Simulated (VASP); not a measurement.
All values below come from r2SCAN meta-GGA, VASP's PBE PAW potentials (set 64) (plane waves; VASP).

Input for VASP

File KPOINTS:
```
Automatic mesh
0
Gamma
5 5 7
0 0 0
```

**INCAR**
```
LMAXMIX  =  4   ! l cut-off of mixed one-centre charges
LCHARG  =  .FALSE.
CSHIFT  =  0.1
PREC  =  Accurate
EDIFF  =  1E-7   ! SCF stop (eV)
ALGO  =  Normal
LMIXTAU  =  .TRUE.
NBANDS  =  135
LREAL  =  .FALSE.   ! projection in real space or not
SIGMA  =  0.01
NELM  =  100
ENCUT  =  520
LWAVE  =  .FALSE.
LASPH  =  .TRUE.   ! aspherical one-centre terms
LOPTICS  =  .TRUE.
ISMEAR  =  0
SYSTEM  =  NaNbO3
NEDOS  =  1001   ! DOS grid
METAGGA  =  R2SCAN
LPEAD  =  .TRUE.
```

File POSCAR:
```
NaNbO3
1
    5.4730752835     0.0000000000     0.0000000000
    0.0000000000     5.4730752835     0.0000000000
   -0.0000000000     0.0000000000     3.9597215396
Na Nb O
2 2 6
Direct
  0.0000000000   0.5000000000   0.5000000000
  0.5000000000   0.0000000000   0.5000000000
  0.5000000000   0.5000000000   0.0000000000
  0.0000000000   0.0000000000   0.0000000000
  0.8041438800   0.6958561200   0.0000000000
  0.1958561200   0.3041438800   1.0000000000
  0.3041438800   0.8041438800   0.0000000000
  0.6958561200   0.1958561200   1.0000000000
  0.0000000000   0.0000000000   0.5000000000
  0.5000000000   0.5000000000   0.5000000000
```

POTCAR, in this order: Na_pv Nb_sv O (PBE.64 set). Program: vasp_std.

Output of the run:

File OUTCAR:
```
 ion  position               nearest neighbor table
   1  0.000  0.500  0.500-
   2  0.500  0.000  0.500-
   3  0.500  0.500  0.000-  10 1.98  10 1.98   7 1.98   8 1.98   5 1.98   6 1.98
   4  0.000  0.000  0.000-   9 1.98   9 1.98   7 1.98   8 1.98   5 1.98   6 1.98
   5  0.804  0.696  0.000-   3 1.98   4 1.98
   6  0.196  0.304  0.000-   3 1.98   4 1.98
   7  0.304  0.804  0.000-   3 1.98   4 1.98
   8  0.696  0.196  0.000-   3 1.98   4 1.98
   9  0.000  0.000  0.500-   4 1.98   4 1.98
  10  0.500  0.500  0.500-   3 1.98   3 1.98
  LATTYP: Found a simple tetragonal cell.
 ALAT       =     5.4730752835
 C/A-ratio  =     0.7234911516
 Subroutine PRICEL returns:
 Original cell was already a primitive cell.
 Subroutine GETGRP returns: Found 16 space group operations
The static configuration has the point symmetry C_4h.
 The point group associated with its full space group is D_4h.
The dynamic configuration has the point symmetry C_4h.
 Subroutine INISYM returns: Found 16 space group operations
 Subroutine IBZKPT returns following result:
 Found     24 irreducible k-points:

 Following reciprocal coordinates:
            Coordinates               Weight
  0.000000  0.000000  0.000000      1.000000
  0.200000  0.000000  0.000000      4.000000
  0.400000  0.000000  0.000000      4.000000
  0.200000  0.200000  0.000000      4.000000
  0.400000  0.200000  0.000000      8.000000
  0.400000  0.400000  0.000000      4.000000
  0.000000  0.000000  0.142857      2.000000
  0.200000  0.000000  0.142857      8.000000
  0.400000  0.000000  0.142857      8.000000
  0.200000  0.200000  0.142857      8.000000
  0.400000  0.200000  0.142857     16.000000
  0.400000  0.400000  0.142857      8.000000
  0.000000  0.000000  0.285714      2.000000
  0.200000  0.000000  0.285714      8.000000
  0.400000  0.000000  0.285714      8.000000
  0.200000  0.200000  0.285714      8.000000
  0.400000  0.200000  0.285714     16.000000
  0.400000  0.400000  0.285714      8.000000
  0.000000  0.000000  0.428571      2.000000
  0.200000  0.000000  0.428571      8.000000
  0.400000  0.000000  0.428571      8.000000
  0.200000  0.200000  0.428571      8.000000
  0.400000  0.200000  0.428571     16.000000
  0.400000  0.400000  0.428571      8.000000
 Subroutine IBZKPT_HF returns following result:
   k-points           NKPTS =     24   k-points in BZ     NKDIM =     24   number of bands    NBANDS=    135
   number of dos      NEDOS =   1001   number of ions     NIONS =     10
   total plane-waves  NPLWV =  52920
   dimension x,y,z NGX =    42 NGY =   42 NGZ =   30
   dimension x,y,z NGXF=    84 NGYF=   84 NGZF=   60
   ions per type =               2   2   6
   PREC   = accura    normal or accurate (medium, high low for compatibility)
   ISTART =      0    job   : 0-new  1-cont  2-samecut
   ICHARG =      2    charge: 1-file 2-atom 10-const
   ISPIN  =      1    spin polarized calculation?
   LNONCOLLINEAR =      F non collinear calculations
   LSORBIT =      F    spin-orbit coupling
   INIWAV =      1    electr: 0-lowe 1-rand  2-diag
   ENCUT  =  520.0 eV  38.22 Ry    6.18 a.u.  10.18 10.18  7.36*2*pi/ulx,y,z
   NELM   =    100;   NELMIN=  2; NELMDL= -5     # of ELM steps
   EDIFF  = 0.1E-06   stopping-criterion for ELM
   LREAL  =      F    real-space projection
   NLSPLINE    = F    spline interpolate recip. space projectors
   LMAXMIX     =    4 max onsite mixed and CHGCAR
   VOSKOWN=      0    Vosko Wilk Nusair interpolation
   EDIFFG = 0.1E-05   stopping-criterion for IOM
   NSW    =      0    number of steps for IOM
   NBLOCK =      1;   KBLOCK =      1    inner block; outer block
   IBRION =     -1    ionic relax: 0-MD 1-quasi-New 2-CG
...
```

### OSZICAR
```
       N       E                     dE             d eps       ncg     rms          rms(c)
DAV:   1     0.819139705403E+03    0.81914E+03   -0.29788E+04  6752   0.665E+02
DAV:   2    -0.727580259827E+02   -0.89190E+03   -0.80714E+03  6520   0.244E+02
DAV:   3    -0.158194642553E+03   -0.85437E+02   -0.82262E+02  8165   0.777E+01
DAV:   4    -0.162927238110E+03   -0.47326E+01   -0.45474E+01 11144   0.140E+01
DAV:   5    -0.163033236159E+03   -0.10600E+00   -0.10587E+00  8360   0.214E+00    0.275E+01
DAV:   6    -0.126662881470E+03    0.36370E+02   -0.67341E+00  9736   0.191E+01    0.611E+00
DAV:   7    -0.118492715086E+03    0.81702E+01   -0.30524E+00  7224   0.448E+00    0.399E+00
DAV:   8    -0.126276991108E+03   -0.77843E+01   -0.93790E-01  6832   0.305E+00    0.215E+00
DAV:   9    -0.119709094379E+03    0.65679E+01   -0.76762E-01  6712   0.270E+00    0.676E-01
DAV:  10    -0.120217681467E+03   -0.50859E+00   -0.17374E-01  6718   0.129E+00    0.506E-01
DAV:  11    -0.120182560102E+03    0.35121E-01   -0.81985E-03  8146   0.265E-01    0.387E-01
DAV:  12    -0.120219531419E+03   -0.36971E-01   -0.33381E-02  6774   0.599E-01    0.166E-01
DAV:  13    -0.120224995200E+03   -0.54638E-02   -0.44712E-03  6818   0.199E-01    0.178E-01
DAV:  14    -0.120223292605E+03    0.17026E-02   -0.44402E-04  7384   0.787E-02    0.744E-02
DAV:  15    -0.120227799284E+03   -0.45067E-02   -0.19684E-03  6802   0.140E-01    0.205E-02
DAV:  16    -0.120228505443E+03   -0.70616E-03   -0.20459E-04  6816   0.410E-02    0.142E-02
DAV:  17    -0.120228477620E+03    0.27823E-04   -0.12130E-05  8016   0.107E-02    0.112E-02
DAV:  18    -0.120228506349E+03   -0.28729E-04   -0.75128E-06  6976   0.864E-03    0.551E-03
DAV:  19    -0.120228521654E+03   -0.15305E-04   -0.55526E-06  6816   0.788E-03    0.307E-03
DAV:  20    -0.120228524476E+03   -0.28215E-05   -0.80377E-07  7000   0.251E-03    0.234E-03
DAV:  21    -0.120228523980E+03    0.49557E-06   -0.90362E-08  6792   0.951E-04    0.184E-03
DAV:  22    -0.120228525202E+03   -0.12220E-05   -0.16463E-07  6632   0.132E-03    0.121E-03
DAV:  23    -0.120228525821E+03   -0.61821E-06   -0.21779E-08  6408   0.717E-04    0.607E-04
DAV:  24    -0.120228525958E+03   -0.13737E-06   -0.10659E-08  5672   0.376E-04    0.372E-04
DAV:  25    -0.120228526330E+03   -0.37180E-06   -0.58846E-09  5760   0.297E-04    0.251E-04
DAV:  26    -0.120228526418E+03   -0.87959E-07   -0.35342E-09  3744   0.206E-04
   1 F= -.12022853E+03 E0= -.12022853E+03  d E =-.192987E-12
 imaginary and real dielectric function
```

File OUTCAR:
```
------------------------ aborting loop because EDIFF is reached ----------------------------------------
  FORCE on cell =-STRESS in cart. coord.  units (eV):
  Direction    XX          YY          ZZ          XY          YZ          ZX
  --------------------------------------------------------------------------------------
  Total       -0.0087579     -0.0087579     -0.0720143      0.0000000      0.0000000     -0.0000000
  in kB       -0.1182989     -0.1182989     -0.9727514      0.0000000      0.0000000     -0.0000000
  external PRESSURE =      -0.4031164 kB  Pullay stress =       0.0000000 kB
  volume of cell :      118.61
      direct lattice vectors                 reciprocal lattice vectors
     5.473075284  0.000000000  0.000000000     0.182712634  0.000000000  0.000000000
     0.000000000  5.473075284  0.000000000     0.000000000  0.182712634  0.000000000
     0.000000000  0.000000000  3.959721540     0.000000000  0.000000000  0.252543011
 POSITION                                       TOTAL-FORCE (eV/Angst)
 -----------------------------------------------------------------------------------
      0.00000      2.73654      1.97986         0.000000      0.000000      0.000000
      2.73654      0.00000      1.97986         0.000000      0.000000      0.000000
      2.73654      2.73654      0.00000         0.000000      0.000000      0.000000
      0.00000      0.00000      0.00000         0.000000      0.000000      0.000000
      4.40114      3.80847      0.00000         0.000128     -0.000128     -0.000000
      1.07194      1.66460      0.00000        -0.000128      0.000128      0.000000
      1.66460      4.40114      0.00000         0.000128      0.000128      0.000000
      3.80847      1.07194      0.00000        -0.000128     -0.000128      0.000000
      0.00000      0.00000      1.97986         0.000000      0.000000      0.000000
      2.73654      2.73654      1.97986         0.000000      0.000000      0.000000
 -----------------------------------------------------------------------------------
    total drift:                                0.000000     -0.000000     -0.000000
  FREE ENERGIE OF THE ION-ELECTRON SYSTEM (eV)
  ---------------------------------------------------
  free  energy   TOTEN  =      -120.2285264177 eV

  energy  without entropy=     -120.2285264177  energy(sigma->0) =     -120.22852642

 plasma frequency squared (from intraband transitions) (eV^2)
  --------------------------------------------------------------------------------------
       0.000       0.000       0.000
       0.000       0.000       0.000
       0.000       0.000       0.000

 plasma frequency squared (from interband transitions, int dw w eps(2)(w)) (eV^2)
  --------------------------------------------------------------------------------------
     646.747       0.000       0.000      -0.000       0.000      -0.000
       0.000       0.000     646.747       0.000      -0.000      -0.000
       0.000       0.000      -0.000       0.000     644.736       0.000
```
(Selected blocks of OUTCAR.)

The dielectric response may not be converged in the k-mesh; for small gaps it tends to come out too large.

The structure comes from a computed database's NaNbO3 entry (P4/mbm); how it stands against other phases isn't given here. It was relaxed first.
